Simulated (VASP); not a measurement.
All values below come from PBEsol GGA, VASP's PBE PAW potentials (set 64) (plane waves; VASP 6.6.1).

A VASP calculation is set up with these files.

**INCAR**
```
# general
SYSTEM  = YB2
PREC    = Accurate
ENCUT   = 520
LREAL   = .FALSE.
LASPH   = .TRUE.

# electronic loop
EDIFF   = 1E-7
NELM    = 100
ALGO    = Normal
LMAXMIX = 4

# smearing
ISMEAR  = -5

# functional
GGA     = PS

# ions
ISIF    = 2

# output
LWAVE   = .FALSE.
LCHARG  = .TRUE.
LORBIT  = 11
NEDOS   = 601

# other
LEFG    = .TRUE.
```

### POSCAR
```
YB2
1
    3.2705269706     0.0000000000     0.0000000000
   -1.6352634853     2.8323591546     0.0000000000
    0.0000000000     0.0000000000     3.8269154400
Y B
1 2
Direct
  0.0000000000   0.0000000000   0.0000000000
  0.3333330000   0.6666670000   0.5000000000
  0.6666670000   0.3333330000   0.5000000000
```

KPOINTS:
```
Automatic mesh
0
Gamma
12 12 9
0 0 0
```

POTCAR, in this order: Y_sv B (PBE.64 set). Program: vasp_std.

Output of the run:

File OUTCAR:
```
 ion  position               nearest neighbor table
   1  0.000  0.000  0.000-   2 2.69   3 2.69   2 2.69   3 2.69   2 2.69   2 2.69   3 2.69   3 2.69
                             3 2.69   3 2.69   2 2.69   2 2.69
   2  0.333  0.667  0.500-   3 1.89   3 1.89   3 1.89   1 2.69   1 2.69   1 2.69   1 2.69   1 2.69
                             1 2.69
   3  0.667  0.333  0.500-   2 1.89   2 1.89   2 1.89   1 2.69   1 2.69   1 2.69   1 2.69   1 2.69
                             1 2.69
  LATTYP: Found a hexagonal cell.
 ALAT       =     3.2705269706
 C/A-ratio  =     1.1701219633
 Subroutine PRICEL returns:
 Original cell was already a primitive cell.
 Subroutine GETGRP returns: Found 24 space group operations
The static configuration has the point symmetry D_6h.
The dynamic configuration has the point symmetry D_6h.
 Subroutine INISYM returns: Found 24 space group operations
 Subroutine IBZKPT returns following result:
 Found     95 irreducible k-points:

 Following reciprocal coordinates:
            Coordinates               Weight
  0.000000  0.000000  0.000000      1.000000
  0.083333  0.000000  0.000000      6.000000
  0.166667 -0.000000  0.000000      6.000000
  0.250000  0.000000  0.000000      6.000000
...
```

### OSZICAR
```
       N       E                     dE             d eps       ncg     rms          rms(c)
DAV:   1     0.439152006749E+02    0.43915E+02   -0.86545E+03  2280   0.135E+03
DAV:   2    -0.221522047752E+02   -0.66067E+02   -0.62597E+02  2744   0.244E+02
DAV:   3    -0.247076330532E+02   -0.25554E+01   -0.25162E+01  3248   0.385E+01
DAV:   4    -0.247802314861E+02   -0.72598E-01   -0.72526E-01  3064   0.631E+00
DAV:   5    -0.247830192289E+02   -0.27877E-02   -0.27877E-02  3368   0.902E-01    0.371E+01
DAV:   6    -0.228814774122E+02    0.19015E+01   -0.44467E+00  2812   0.132E+01    0.293E+01
DAV:   7    -0.228494088661E+02    0.32069E-01   -0.17761E+00  3328   0.829E+00    0.120E+01
DAV:   8    -0.228238411972E+02    0.25568E-01   -0.81433E-01  2732   0.607E+00    0.302E+00
DAV:   9    -0.227937478631E+02    0.30093E-01   -0.18687E-01  2752   0.283E+00    0.722E-01
DAV:  10    -0.227916229806E+02    0.21249E-02   -0.10396E-02  2760   0.843E-01    0.337E-01
DAV:  11    -0.227917000494E+02   -0.77069E-04   -0.47237E-04  3016   0.203E-01    0.270E-02
DAV:  12    -0.227916919646E+02    0.80849E-05   -0.13863E-05  2908   0.311E-02    0.908E-03
DAV:  13    -0.227916901823E+02    0.17822E-05   -0.22264E-06  3576   0.116E-02    0.113E-02
DAV:  14    -0.227916894099E+02    0.77243E-06   -0.45964E-07  2820   0.628E-03    0.261E-03
DAV:  15    -0.227916900685E+02   -0.65854E-06   -0.33949E-08  1556   0.175E-03    0.680E-04
DAV:  16    -0.227916905276E+02   -0.45915E-06   -0.14629E-08  1404   0.913E-04    0.511E-04
DAV:  17    -0.227916904972E+02    0.30383E-07   -0.17850E-09  1372   0.370E-04
   1 F= -.22791690E+02 E0= -.22791690E+02  d E =0.000000E+00
```

OUTCAR:
```
------------------------ aborting loop because EDIFF is reached ----------------------------------------
  FORCE on cell =-STRESS in cart. coord.  units (eV):
  Direction    XX          YY          ZZ          XY          YZ          ZX
  --------------------------------------------------------------------------------------
  Total        0.0841793      0.0841792     -0.1084385      0.0000000     -0.0000000      0.0000000
  in kB        3.8045278      3.8045271     -4.9009378      0.0000000     -0.0000000      0.0000000
  external PRESSURE =       0.9027057 kB  Pullay stress =       0.0000000 kB
  volume of cell :       35.45
      direct lattice vectors                 reciprocal lattice vectors
     3.270526971  0.000000000  0.000000000     0.305761123  0.176531285  0.000000000
    -1.635263485  2.832359155  0.000000000     0.000000000  0.353062569  0.000000000
     0.000000000  0.000000000  3.826915440     0.000000000  0.000000000  0.261307054
  FREE ENERGIE OF THE ION-ELECTRON SYSTEM (eV)
  ---------------------------------------------------
  free  energy   TOTEN  =       -22.7916904972 eV

  energy  without entropy=      -22.7916904972  energy(sigma->0) =      -22.79169050

 total charge

# of ion       s       p       d       f       tot
--------------------------------------------------
    1        2.212   6.590   1.260   0.063  10.125
    2        0.658   1.149   0.000   0.000   1.807
    3        0.658   1.149   0.000   0.000   1.807
--------------------------------------------------
tot          3.527   8.888   1.260   0.063  13.739

 Electric field gradients after diagonalization (V/A^2)
 (convention: |V_zz| > |V_xx| > |V_yy|)
----------------------------------------------------------------------
 ion       V_xx      V_yy      V_zz     asymmetry (V_yy - V_xx)/ V_zz
----------------------------------------------------------------------
   1      -2.256    -2.254     4.510       0.000
   2      -2.632    -2.632     5.264       0.000
   3      -2.632    -2.632     5.264       0.000
```
(Selected blocks of OUTCAR.)

For a metal the tetrahedron method with Blöchl corrections gives inexact stress and forces.

The structure comes from a computed database's YB2 entry (P6/mmm); how it stands against other phases isn't given here. It was relaxed first. The electron count is odd and the run is not spin-polarised, which forces a metal.
